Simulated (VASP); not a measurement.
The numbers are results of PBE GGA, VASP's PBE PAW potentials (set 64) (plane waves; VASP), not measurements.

VASP input:

File KPOINTS:
```
Automatic mesh
0
Gamma
1 1 1
0 0 0
```

POSCAR:
```
BC31Si31
1
    8.7583314357     0.0000000000     0.0000000000
    0.0000000000     8.7583314357    -0.0000000000
   -0.0000000000    -0.0000000000     8.7583314357
Si C B
31 31 1
Direct
  0.4968120000   0.0042520000  -0.0033630000
  0.7530490000   0.2502110000  -0.0023300000
  0.7493270000  -0.0039180000   0.2543570000
  0.0000000000   0.0000000000   0.0000000000
  0.2480230000   0.2459190000  -0.0038350000
  0.4945450000   0.4966120000   0.0022920000
  0.7500000000   0.7500000000   0.0000000000
  0.2542490000   0.0048480000   0.2442910000
  0.7498270000   0.4946000000   0.2452580000
  0.5015110000   0.0036310000   0.5007580000
  0.7547320000   0.2537250000   0.4953460000
  0.7500000000   0.0000000000   0.7500000000
  0.0000000000   0.5000000000   0.0000000000
  0.2500000000   0.7500000000   0.0000000000
  0.0000000000   0.2500000000   0.2500000000
  0.2540140000   0.5001690000   0.2493880000
  0.5000000000   0.7500000000   0.2500000000
  0.0000000000   0.0000000000   0.5000000000
  0.2545710000   0.2480530000   0.4952150000
  0.5053340000   0.5030960000   0.5029710000
  0.7500000000   0.7500000000   0.5000000000
  0.2500000000   0.0000000000   0.7500000000
  0.5000000000   0.2500000000   0.7500000000
  0.7500000000   0.5000000000   0.7500000000
  0.0000000000   0.7500000000   0.2500000000
  0.0000000000   0.5000000000   0.5000000000
  0.2500000000   0.7500000000   0.5000000000
  0.0000000000   0.2500000000   0.7500000000
  0.2500000000   0.5000000000   0.7500000000
  0.5000000000   0.7500000000   0.7500000000
  0.0000000000   0.7500000000   0.7500000000
  0.6298010000   0.1248670000   0.1262810000
  0.8750000000   0.3750000000   0.1250000000
  0.8750000000   0.1250000000   0.3750000000
  0.1250000000   0.1250000000   0.1250000000
  0.3803200000   0.3802780000   0.1214270000
  0.6250000000   0.6250000000   0.1250000000
  0.8750000000   0.8750000000   0.1250000000
  0.3746500000   0.1305210000   0.3738410000
  0.8750000000   0.6250000000   0.3750000000
  0.6250000000   0.1250000000   0.6250000000
  0.8750000000   0.3750000000   0.6250000000
  0.8750000000   0.1250000000   0.8750000000
  0.1250000000   0.6250000000   0.1250000000
  0.3750000000   0.8750000000   0.1250000000
  0.1250000000   0.3750000000   0.3750000000
  0.3750000000   0.6250000000   0.3750000000
  0.6250000000   0.8750000000   0.3750000000
  0.1250000000   0.1250000000   0.6250000000
  0.3750000000   0.3750000000   0.6250000000
  0.6250000000   0.6250000000   0.6250000000
  0.8750000000   0.8750000000   0.6250000000
  0.3750000000   0.1250000000   0.8750000000
  0.6250000000   0.3750000000   0.8750000000
  0.8750000000   0.6250000000   0.8750000000
  0.1250000000   0.8750000000   0.3750000000
  0.1250000000   0.6250000000   0.6250000000
  0.3750000000   0.8750000000   0.6250000000
  0.1250000000   0.3750000000   0.8750000000
  0.3750000000   0.6250000000   0.8750000000
  0.6250000000   0.8750000000   0.8750000000
  0.1250000000   0.8750000000   0.8750000000
  0.6285980000   0.3755330000   0.3781060000
```

### INCAR
```
SYSTEM = BC31Si31
PREC = Normal; ENCUT = 400; LREAL = Auto
LASPH = T; ISYM = 0
EDIFF = 1E-5; NELM = 100; NELMIN = 4
ALGO = Fast
ISMEAR = 0; SIGMA = 0.05
GGA = PE
ISPIN = 2; MAGMOM = 63*0.0476; NUPDOWN = 3
IBRION = 2; NSW = 70; ISIF = 2
EDIFFG = -0.03
LWAVE = T; LCHARG = F; LORBIT = 10
```

POTCAR, in this order: Si C B (PBE.64 set). Program: vasp_gam.

The resulting files:

### OSZICAR
```
...
RMM:   2    -0.462084224833E+03   -0.22267E-01   -0.54853E-01   633   0.183E+00    0.732E-01
RMM:   3    -0.462081660157E+03    0.25647E-02   -0.90778E-02   634   0.725E-01    0.446E-01
RMM:   4    -0.462081180518E+03    0.47964E-03   -0.22943E-02   639   0.341E-01    0.292E-01
RMM:   5    -0.462081809911E+03   -0.62939E-03   -0.51715E-03   650   0.171E-01    0.154E-01
RMM:   6    -0.462081909010E+03   -0.99099E-04   -0.15142E-03   669   0.832E-02    0.871E-02
RMM:   7    -0.462081920119E+03   -0.11109E-04   -0.33712E-04   655   0.406E-02    0.384E-02
RMM:   8    -0.462081926769E+03   -0.66504E-05   -0.94290E-05   615   0.215E-02
   3 F= -.46208193E+03 E0= -.46207469E+03  d E =-.937451E+00  mag=     3.0000
       N       E                     dE             d eps       ncg     rms          rms(c)
DAV:   1    -0.462243679169E+03   -0.16176E+00   -0.23885E+01   672   0.119E+01    0.143E+00
RMM:   2    -0.462262786468E+03   -0.19107E-01   -0.42496E-01   632   0.163E+00    0.646E-01
RMM:   3    -0.462263372239E+03   -0.58577E-03   -0.69713E-02   633   0.642E-01    0.389E-01
RMM:   4    -0.462264802299E+03   -0.14301E-02   -0.18984E-02   650   0.300E-01    0.231E-01
RMM:   5    -0.462265089651E+03   -0.28735E-03   -0.37758E-03   664   0.137E-01    0.125E-01
RMM:   6    -0.462265128826E+03   -0.39176E-04   -0.89669E-04   654   0.672E-02    0.670E-02
RMM:   7    -0.462265135322E+03   -0.64957E-05   -0.28250E-04   642   0.354E-02    0.292E-02
RMM:   8    -0.462265140988E+03   -0.56664E-05   -0.69406E-05   555   0.190E-02
   4 F= -.46226514E+03 E0= -.46225821E+03  d E =-.183214E+00  mag=     3.0000
       N       E                     dE             d eps       ncg     rms          rms(c)
DAV:   1    -0.462267057558E+03   -0.19222E-02   -0.34577E-01   720   0.143E+00    0.175E-01
RMM:   2    -0.462267325905E+03   -0.26835E-03   -0.61657E-03   632   0.195E-01    0.781E-02
RMM:   3    -0.462267343389E+03   -0.17484E-04   -0.10506E-03   633   0.780E-02    0.502E-02
RMM:   4    -0.462267366375E+03   -0.22986E-04   -0.28881E-04   652   0.363E-02    0.329E-02
RMM:   5    -0.462267369525E+03   -0.31497E-05   -0.54562E-05   526   0.170E-02
   5 F= -.46226737E+03 E0= -.46226054E+03  d E =-.185443E+00  mag=     3.0000
       N       E                     dE             d eps       ncg     rms          rms(c)
DAV:   1    -0.462325546814E+03   -0.58180E-01   -0.14065E+01   648   0.927E+00    0.989E-01
RMM:   2    -0.462336830973E+03   -0.11284E-01   -0.20850E-01   632   0.114E+00    0.464E-01
RMM:   3    -0.462335967658E+03    0.86332E-03   -0.35168E-02   634   0.449E-01    0.275E-01
RMM:   4    -0.462336855939E+03   -0.88828E-03   -0.10380E-02   643   0.218E-01    0.147E-01
RMM:   5    -0.462337061115E+03   -0.20518E-03   -0.19436E-03   678   0.949E-02    0.853E-02
RMM:   6    -0.462337087949E+03   -0.26834E-04   -0.39608E-04   653   0.437E-02    0.415E-02
RMM:   7    -0.462337096202E+03   -0.82534E-05   -0.11682E-04   637   0.237E-02    0.148E-02
RMM:   8    -0.462337098996E+03   -0.27935E-05   -0.25351E-05   407   0.118E-02
   6 F= -.46233710E+03 E0= -.46233202E+03  d E =-.697295E-01  mag=     3.0000
       N       E                     dE             d eps       ncg     rms          rms(c)
DAV:   1    -0.462337772813E+03   -0.67661E-03   -0.20628E-01   728   0.112E+00    0.123E-01
RMM:   2    -0.462337944607E+03   -0.17179E-03   -0.31074E-03   632   0.139E-01    0.566E-02
RMM:   3    -0.462337936679E+03    0.79281E-05   -0.52876E-04   635   0.549E-02    0.348E-02
RMM:   4    -0.462337949617E+03   -0.12938E-04   -0.15586E-04   638   0.264E-02    0.203E-02
RMM:   5    -0.462337952458E+03   -0.28409E-05   -0.26786E-05   416   0.116E-02
   7 F= -.46233795E+03 E0= -.46233306E+03  d E =-.705829E-01  mag=     3.0000
       N       E                     dE             d eps       ncg     rms          rms(c)
DAV:   1    -0.462357942467E+03   -0.19993E-01   -0.46045E+00   640   0.525E+00    0.574E-01
RMM:   2    -0.462363156846E+03   -0.52144E-02   -0.78622E-02   632   0.696E-01    0.281E-01
RMM:   3    -0.462363349776E+03   -0.19293E-03   -0.13704E-02   639   0.275E-01    0.175E-01
RMM:   4    -0.462363541484E+03   -0.19171E-03   -0.36879E-03   651   0.133E-01    0.983E-02
RMM:   5    -0.462363629304E+03   -0.87820E-04   -0.72734E-04   673   0.587E-02    0.520E-02
RMM:   6    -0.462363640728E+03   -0.11424E-04   -0.13842E-04   644   0.271E-02    0.262E-02
RMM:   7    -0.462363645275E+03   -0.45463E-05   -0.35414E-05   459   0.138E-02
   8 F= -.46236365E+03 E0= -.46235945E+03  d E =-.256928E-01  mag=     3.0000
       N       E                     dE             d eps       ncg     rms          rms(c)
DAV:   1    -0.462363877436E+03   -0.23671E-03   -0.63078E-02   728   0.614E-01    0.693E-02
RMM:   2    -0.462363952413E+03   -0.74977E-04   -0.11019E-03   632   0.825E-02    0.336E-02
RMM:   3    -0.462363957460E+03   -0.50465E-05   -0.19490E-04   638   0.329E-02    0.215E-02
RMM:   4    -0.462363961602E+03   -0.41427E-05   -0.55816E-05   493   0.158E-02
   9 F= -.46236396E+03 E0= -.46235984E+03  d E =-.260091E-01  mag=     3.0000
       N       E                     dE             d eps       ncg     rms          rms(c)
DAV:   1    -0.462371644813E+03   -0.76874E-02   -0.21102E+00   632   0.371E+00    0.380E-01
RMM:   2    -0.462373405317E+03   -0.17605E-02   -0.33804E-02   632   0.465E-01    0.181E-01
RMM:   3    -0.462373275545E+03    0.12977E-03   -0.60427E-03   636   0.185E-01    0.107E-01
RMM:   4    -0.462373392535E+03   -0.11699E-03   -0.17659E-03   651   0.906E-02    0.640E-02
RMM:   5    -0.462373433041E+03   -0.40506E-04   -0.32195E-04   680   0.398E-02    0.348E-02
RMM:   6    -0.462373438839E+03   -0.57977E-05   -0.62833E-05   530   0.181E-02
  10 F= -.46237344E+03 E0= -.46236890E+03  d E =-.947724E-02  mag=     3.0000
       N       E                     dE             d eps       ncg     rms          rms(c)
DAV:   1    -0.462373440658E+03   -0.76171E-05   -0.16467E-05   512   0.103E-02    0.622E-03
RMM:   2    -0.462373441049E+03   -0.39120E-06   -0.48645E-06   369   0.549E-03    0.377E-03
RMM:   3    -0.462373441169E+03   -0.11938E-06   -0.92662E-07   295   0.255E-03    0.229E-03
RMM:   4    -0.462373441178E+03   -0.97498E-08   -0.95699E-08   136   0.163E-03
  11 F= -.46237344E+03 E0= -.46236891E+03  d E =-.947958E-02  mag=     3.0000
       N       E                     dE             d eps       ncg     rms          rms(c)
DAV:   1    -0.462375147366E+03   -0.17062E-02   -0.42694E-01   632   0.175E+00    0.170E-01
RMM:   2    -0.462375297582E+03   -0.15022E-03   -0.67078E-03   632   0.205E-01    0.766E-02
RMM:   3    -0.462375230723E+03    0.66858E-04   -0.13532E-03   634   0.841E-02    0.401E-02
RMM:   4    -0.462375248316E+03   -0.17592E-04   -0.35830E-04   657   0.406E-02    0.258E-02
RMM:   5    -0.462375256872E+03   -0.85566E-05   -0.58377E-05   527   0.182E-02
  12 F= -.46237526E+03 E0= -.46237074E+03  d E =-.181569E-02  mag=     3.0000
       N       E                     dE             d eps       ncg     rms          rms(c)
DAV:   1    -0.462375293190E+03   -0.44874E-04   -0.68744E-03   720   0.222E-01    0.220E-02
RMM:   2    -0.462375294972E+03   -0.17825E-05   -0.10277E-04   632   0.254E-02    0.915E-03
RMM:   3    -0.462375293359E+03    0.16132E-05   -0.18801E-05   379   0.996E-03    0.457E-03
RMM:   4    -0.462375293381E+03   -0.22050E-07   -0.35878E-06   366   0.424E-03
  13 F= -.46237529E+03 E0= -.46237077E+03  d E =-.185220E-02  mag=     3.0000
       N       E                     dE             d eps       ncg     rms          rms(c)
DAV:   1    -0.462375864426E+03   -0.57107E-03   -0.10249E-01   632   0.859E-01    0.858E-02
RMM:   2    -0.462375931406E+03   -0.66980E-04   -0.17682E-03   632   0.107E-01    0.398E-02
RMM:   3    -0.462375915456E+03    0.15950E-04   -0.33455E-04   635   0.431E-02    0.199E-02
RMM:   4    -0.462375918890E+03   -0.34335E-05   -0.89494E-05   638   0.207E-02
  14 F= -.46237592E+03 E0= -.46237147E+03  d E =-.625509E-03  mag=     3.0000
```

### OUTCAR
```
------------------------ aborting loop because EDIFF is reached ----------------------------------------
  FORCE on cell =-STRESS in cart. coord.  units (eV):
  Direction    XX          YY          ZZ          XY          YZ          ZX
  --------------------------------------------------------------------------------------
  Total        5.2246289      1.8912676      1.2299863     -4.3622353     -0.3229080     -3.4817141
  in kB       12.4595369      4.5102378      2.9332340    -10.4029267     -0.7700613     -8.3030865
  external PRESSURE =       6.6343363 kB  Pullay stress =       0.0000000 kB
  volume of cell :      671.84
      direct lattice vectors                 reciprocal lattice vectors
     8.758331436  0.000000000  0.000000000     0.114176999  0.000000000  0.000000000
     0.000000000  8.758331436  0.000000000     0.000000000  0.114176999  0.000000000
     0.000000000  0.000000000  8.758331436     0.000000000  0.000000000  0.114176999
  FREE ENERGIE OF THE ION-ELECTRON SYSTEM (eV)
  ---------------------------------------------------
  free  energy   TOTEN  =      -462.3759188900 eV

  energy  without entropy=     -462.3670269951  energy(sigma->0) =     -462.37147294

 total charge

# of ion       s       p       d       tot
------------------------------------------
    1        0.700   0.969   0.000   1.669
    2        0.700   0.974   0.000   1.674
    3        0.700   0.974   0.000   1.674
    4        0.700   0.965   0.000   1.664
    5        0.700   0.970   0.000   1.670
    6        0.700   0.974   0.000   1.675
    7        0.702   0.967   0.000   1.668
    8        0.700   0.969   0.000   1.669
    9        0.714   0.985   0.000   1.699
   10        0.700   0.975   0.000   1.675
   11        0.714   0.987   0.000   1.701
   12        0.702   0.967   0.000   1.668
   13        0.701   0.972   0.000   1.673
   14        0.700   0.965   0.000   1.665
   15        0.699   0.960   0.000   1.658
   16        0.700   0.975   0.000   1.675
   17        0.699   0.960   0.000   1.659
   18        0.701   0.973   0.000   1.674
   19        0.700   0.974   0.000   1.675
   20        0.714   0.995   0.000   1.709
   21        0.700   0.964   0.000   1.664
   22        0.700   0.965   0.000   1.665
   23        0.699   0.960   0.000   1.659
   24        0.699   0.964   0.000   1.663
   25        0.706   0.967   0.000   1.673
   26        0.700   0.965   0.000   1.665
   27        0.701   0.973   0.000   1.674
   28        0.706   0.968   0.000   1.674
   29        0.701   0.972   0.000   1.673
   30        0.705   0.971   0.000   1.676
   31        0.699   0.968   0.000   1.667
   32        0.860   1.625   0.000   2.485
   33        0.835   1.719   0.000   2.554
   34        0.835   1.721   0.000   2.556
   35        0.833   1.717   0.000   2.549
   36        0.860   1.624   0.000   2.483
   37        0.837   1.703   0.000   2.539
   38        0.836   1.708   0.000   2.544
   39        0.859   1.623   0.000   2.482
   40        0.836   1.694   0.000   2.530
   41        0.837   1.702   0.000   2.538
   42        0.836   1.694   0.000   2.530
   43        0.836   1.709   0.000   2.545
   44        0.836   1.709   0.000   2.545
   45        0.833   1.712   0.000   2.545
   46        0.832   1.718   0.000   2.550
   47        0.835   1.717   0.000   2.552
   48        0.832   1.718   0.000   2.549
   49        0.836   1.711   0.000   2.546
   50        0.836   1.714   0.000   2.550
   51        0.835   1.697   0.000   2.532
   52        0.832   1.713   0.000   2.545
   53        0.833   1.710   0.000   2.543
   54        0.832   1.717   0.000   2.549
   55        0.832   1.713   0.000   2.545
   56        0.838   1.710   0.000   2.548
   57        0.832   1.715   0.000   2.547
   58        0.835   1.713   0.000   2.548
   59        0.839   1.707   0.000   2.546
   60        0.835   1.713   0.000   2.548
   61        0.840   1.695   0.000   2.534
   62        0.833   1.714   0.000   2.546
   63        0.737   1.146   0.000   1.883
--------------------------------------------------
tot         48.454  83.982   0.000 132.436

 magnetization (x)

# of ion       s       p       d       tot
------------------------------------------
    1       -0.003  -0.005   0.000  -0.007
    2       -0.002  -0.003   0.000  -0.006
    3       -0.002  -0.003   0.000  -0.006
    4       -0.001   0.000   0.000  -0.000
    5       -0.002  -0.004   0.000  -0.006
    6       -0.003  -0.004   0.000  -0.006
    7       -0.001   0.004   0.000   0.004
    8       -0.002  -0.004   0.000  -0.006
    9        0.001   0.025   0.000   0.026
   10       -0.003  -0.004   0.000  -0.006
   11        0.001   0.021   0.000   0.022
   12       -0.001   0.004   0.000   0.003
   13       -0.001   0.002   0.000   0.001
   14       -0.001   0.000   0.000  -0.001
   15       -0.001   0.001   0.000   0.001
   16       -0.002  -0.003   0.000  -0.006
   17       -0.001   0.001   0.000  -0.000
   18       -0.001   0.001   0.000   0.000
...
```
(Selected blocks of OUTCAR.)

CONTCAR:
```
BC31Si31
   1.00000000000000
     8.7583314357000006    0.0000000000000000    0.0000000000000000
     0.0000000000000000    8.7583314357000006    0.0000000000000000
     0.0000000000000000    0.0000000000000000    8.7583314357000006
  Si              C               B
    31    31     1
Direct
     0.5013112017973853    0.0025848277886169    0.0021134406765687
     0.7505040913484883    0.2507568721755070    0.9999610251855426
     0.7505592464503535    0.0004908681778952    0.2504758883760262
     0.0013476713758216    0.0005750726145985    0.9999956827642025
     0.2525206046261383    0.2503208966919844    0.0015477295265331
     0.5004916223501268    0.5002640472526295    0.9995485857456513
     0.7522482309849807    0.7513929426352054    0.9986612671515840
     0.2526540045065933    0.0021702231684584    0.2495738183716097
     0.7546702589125436    0.5014796288771329    0.2412424208219732
     0.5005985468745827    0.0001748384153230    0.4997120460114043
     0.7549186587898090    0.2416797234990843    0.5006333237791317
     0.7523470012767147    0.9991011160075080    0.7508663444237620
     0.0025307129215584    0.5009324649498785    0.9983215091400572
     0.2510483073260550    0.7510076961651243    0.9999709540036484
     0.0021166169028793    0.2499925499010488    0.2496129692080241
     0.2507010468149149    0.5005063485061398    0.2504282764710158
     0.5005914340083898    0.7509083644761287    0.2502640336121300
     0.0027888176173028    0.9987699236316826    0.5002761317950234
     0.2507181081112794    0.2509116517450846    0.4999526339091836
     0.4919755644886510    0.5025531703735931    0.5015340252671907
     0.7497663264150735    0.7496662874690454    0.4992167339244504
     0.2510599350842613    0.0004955353901233    0.7503733571057124
     0.5007171953026377    0.2507906062591217    0.7503271944844525
     0.7497285414053052    0.4997022231595478    0.7490893235191094
     0.0013306860505488    0.7507126885727340    0.2491729171034916
     0.0006054857505163    0.4997418982182603    0.4992546935529701
     0.2490971339800550    0.7520429191369327    0.5005675425931083
     0.0012895921827052    0.2495636423030305    0.7499533808850322
     0.2490929296519619    0.5014341322548629    0.7512674639289957
     0.4996788286644317    0.7505281206385567    0.7498902513843952
     0.0005750374972087    0.7503409091238761    0.7497917851584430
     0.6388526395752272    0.1151740841906989    0.1147900327060030
     0.8786242764358417    0.3751944596779374    0.1213918419114774
     0.8789280600302491    0.1214903137075889    0.3749411719466563
     0.1261110235169046    0.1251133658930163    0.1245510192834855
     0.3646078462164261    0.3884802784564830    0.1142145556371703
     0.6249037304717469    0.6274346213860532    0.1223112672972556
     0.8765659826228207    0.8743039922335428    0.1245079296252295
     0.3649957381244722    0.1149651856491330    0.3876955155427741
     0.8749928252774883    0.6245590692125929    0.3742070936756919
     0.6249728356659704    0.1225562489499185    0.6271785225966999
     0.8751316870401536    0.3747353664370847    0.6241747651978964
     0.8766652050352582    0.1249412831008368    0.8738179957650463
     0.1247245387057370    0.6263543214633023    0.1244171286094578
     0.3754397131206191    0.8760096472235627    0.1247170839536022
     0.1254777947388315    0.3755808187648983    0.3750710068644912
     0.3709216706678074    0.6288555007795843    0.3751235082091151
     0.6258223299391469    0.8750770241663128    0.3752218343693821
     0.1249215267497745    0.1248725660909320    0.6259089926971582
     0.3710496740346907    0.3754858912574036    0.6283995821482601
     0.6248209975756392    0.6253539135215886    0.6248355639282036
     0.8754154918298729    0.8744308312432260    0.6244417908319305
     0.3754437826644638    0.1251877951238627    0.8756680386683824
     0.6257760415456260    0.3757170527149146    0.8746152351169730
     0.8752666358207569    0.6249357194972099    0.8740295163966721
     0.1248209258215753    0.8748406048031085    0.3744168832517010
     0.1242715903158177    0.6255330535507722    0.6248838819158417
     0.3749118878725885    0.8746505351619703    0.6260975600855392
     0.1246120753596689    0.3750302270990681    0.8742488419113913
     0.3747971520486850    0.6267719150942056    0.8739912951360266
     0.6252017218143259    0.8746989932681996    0.8743337731497207
     0.1253062726902308    0.8753843180769884    0.8749053606606747
     0.6254258872023049    0.3770858126252881    0.3772976610296554
```

At this cut-off the stress carries a Pulay error, which pulls relaxed volumes low. The supercell is sampled at Γ alone, which is coarse: total energies, pressure and levels can be off, energies of defects by several tenths of an eV.

The cell is a supercell with a defect, built from SiC (zinc blende): B_C-vac_Si, a boron atom on a carbon site next to a silicon vacancy, neutral. NUPDOWN holds it in the high-spin state of 3 μB. There the lowest empty spin-down level (7.75 eV) lies below the highest filled spin-up level (8.24 eV), so this need not be the ground state: a run at 1 μB has to be compared.
